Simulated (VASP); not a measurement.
SrO (rock salt) is relaxed at rising pressure, each step from the one before. Symmetry mostly holds the structure type, and other phases were not tried. The mesh follows the cell, and a change of mesh leaves a small step in the series.

Here is the system:

```
SrO
1.0
    0.00000     2.56698     2.56698
    2.56698     0.00000     2.56698
    2.56698     2.56698     0.00000
Sr O
1 1
Direct
  0.00000   0.00000   0.00000
  0.50000   0.50000   0.50000
```

The numbers are results of PBEsol GGA, VASP's PBE PAW potentials (set 64) (plane waves; VASP), not measurements. Settings: 620 eV cut-off, 9×9×9 Γ-centred mesh, Gaussian smearing of 0.050 eV, potentials Sr_sv O.

```csv
P (GPa),V (Å³/atom),H − H(0) (eV/atom),space group,k-mesh
0,16.91,0.000,Fm-3m,9×9×9
5,…,…,Fm-3m,9×9×9
10,15.49,1.009,Fm-3m,9×9×9
20,14.55,1.946,Fm-3m,9×9×9
30,13.82,2.831,Fm-3m,9×9×9
45,…,…,Fm-3m,10×10×10
```

Fill in the missing entries.

- 5, V (Å³/atom): 16.11
- 5, H − H(0) (eV/atom): 0.516
- 45, V (Å³/atom): 13.00
- 45, H − H(0) (eV/atom): 4.085

Pressures at which the relaxation failed are left out.

The compound is SrO in the rock salt structure.
